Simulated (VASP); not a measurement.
Computed with PBEsol GGA, VASP's PBE PAW potentials (set 64) (plane waves; VASP 6.6.1).

Input for VASP

### INCAR
```
ISMEAR=1   ! Methfessel-Paxton
LCHARG=F
LMAXMIX=4   ! l cut-off of mixed one-centre charges
EDIFFG=-0.02   ! ionic stop
SYSTEM=SrTe
ISIF=3   ! ions, shape and volume
NELM=100
LASPH=T   ! aspherical one-centre terms
NSW=40   ! most ionic steps
IBRION=2
SIGMA=0.1   ! width (eV)
ALGO=Normal   ! blocked Davidson
EDIFF=1E-6   ! SCF stop (eV)
ENCUT=500   ! plane-wave cut-off (eV)
GGA=PS   ! PBEsol
LREAL=F
PSTRESS=300   ! kbar
LWAVE=F
PREC=Accurate
```

### POSCAR
```
SrTe
1
   -0.0000000000     2.9135004323     2.9135004323
    2.9135004323     0.0000000000     2.9135004323
    2.9135004323     2.9135004323     0.0000000000
Sr Te
1 1
Direct
  0.0000000000   1.0000000000   1.0000000000
  0.5000000000   0.5000000000   0.5000000000
```

KPOINTS:
```
Regular mesh
0
Gamma
11 11 11
```

POTCAR, in this order: Sr_sv Te (PBE.64 set). Program: vasp_std.

The run wrote:

OUTCAR:
```
 ion  position               nearest neighbor table
   1  0.000  0.000  0.000-   2 2.91   2 2.91   2 2.91   2 2.91   2 2.91   2 2.91
   2  0.500  0.500  0.500-   1 2.91   1 2.91   1 2.91   1 2.91   1 2.91   1 2.91
  LATTYP: Found a face centered cubic cell.
 ALAT       =     5.8270008646
 Subroutine PRICEL returns:
 Original cell was already a primitive cell.
 Subroutine GETGRP returns: Found 48 space group operations
The static configuration has the point symmetry O_h .
The dynamic configuration has the point symmetry O_h .
 Subroutine INISYM returns: Found 48 space group operations
 Subroutine IBZKPT returns following result:
 Found     56 irreducible k-points:

 Following reciprocal coordinates:
            Coordinates               Weight
  0.000000  0.000000  0.000000      1.000000
  0.090909  0.000000  0.000000      8.000000
  0.181818  0.000000  0.000000      8.000000
  0.272727  0.000000  0.000000      8.000000
  0.363636  0.000000  0.000000      8.000000
  0.454545  0.000000  0.000000      8.000000
  0.090909  0.090909  0.000000      6.000000
  0.181818  0.090909  0.000000     24.000000
  0.272727  0.090909  0.000000     24.000000
...
```

### OSZICAR
```
       N       E                     dE             d eps       ncg     rms          rms(c)
DAV:   1     0.717127399839E+02    0.71713E+02   -0.73281E+03  1344   0.118E+03
DAV:   2    -0.373140822723E+01   -0.75444E+02   -0.70124E+02  1672   0.214E+02
DAV:   3    -0.724417436501E+01   -0.35128E+01   -0.34741E+01  1864   0.419E+01
DAV:   4    -0.739009069222E+01   -0.14592E+00   -0.14579E+00  1908   0.797E+00
DAV:   5    -0.739271027665E+01   -0.26196E-02   -0.26194E-02  1856   0.999E-01    0.353E+01
DAV:   6    -0.731206033884E+01    0.80650E-01   -0.65951E-02  1548   0.200E+00    0.209E+01
DAV:   7    -0.728849163819E+01    0.23569E-01   -0.86686E-02  1860   0.251E+00    0.641E-01
DAV:   8    -0.728727106484E+01    0.12206E-02   -0.64546E-03  1600   0.507E-01    0.174E-01
DAV:   9    -0.728732893481E+01   -0.57870E-04   -0.33131E-04  1832   0.135E-01    0.607E-02
DAV:  10    -0.728733531743E+01   -0.63826E-05   -0.22786E-05  1696   0.380E-02    0.295E-02
DAV:  11    -0.728733874148E+01   -0.34241E-05   -0.31359E-06  1648   0.156E-02    0.636E-03
DAV:  12    -0.728733874142E+01    0.60481E-10   -0.45956E-07  1012   0.644E-03
   1 F= 0.19742593E+01 E0= 0.19743105E+01  d E =0.197426E+01
```

File OUTCAR:
```
------------------------ aborting loop because EDIFF is reached ----------------------------------------
  FORCE on cell =-STRESS in cart. coord.  units (eV):
  Direction    XX          YY          ZZ          XY          YZ          ZX
  --------------------------------------------------------------------------------------
  Total        9.2359496      9.2359496      9.2359496      0.0000000      0.0000000      0.0000000
  in kB      299.1692004    299.1692004    299.1692004      0.0000000      0.0000000      0.0000000
  external PRESSURE =      -0.8307996 kB  Pullay stress =     300.0000000 kB
  volume of cell :       49.46
      direct lattice vectors                 reciprocal lattice vectors
     0.000000000  2.913500432  2.913500432    -0.171614871  0.171614871  0.171614871
     2.913500432  0.000000000  2.913500432     0.171614871 -0.171614871  0.171614871
     2.913500432  2.913500432  0.000000000     0.171614871  0.171614871 -0.171614871
 POSITION                                       TOTAL-FORCE (eV/Angst)
 -----------------------------------------------------------------------------------
      0.00000      0.00000      0.00000        -0.000000     -0.000000      0.000000
      2.91350      2.91350      2.91350         0.000000      0.000000     -0.000000
 -----------------------------------------------------------------------------------
    total drift:                               -0.000000      0.000000      0.000000
  FREE ENERGIE OF THE ION-ELECTRON SYSTEM (eV)
  ---------------------------------------------------
  free  energy   TOTEN  =        -7.2873387414 eV

  energy  without entropy=       -7.2871851021  energy(sigma->0) =       -7.28728753
  enthalpy is  TOTEN    =         1.9742593031 eV   P V=        9.2615980445

 reached required accuracy - stopping structural energy minimisation
```
(Selected blocks of OUTCAR.)

The structure was generated: SrTe was put into the rock salt type (Fm-3m), which need not be its known phase. It was relaxed first under an external pressure of 30 GPa.
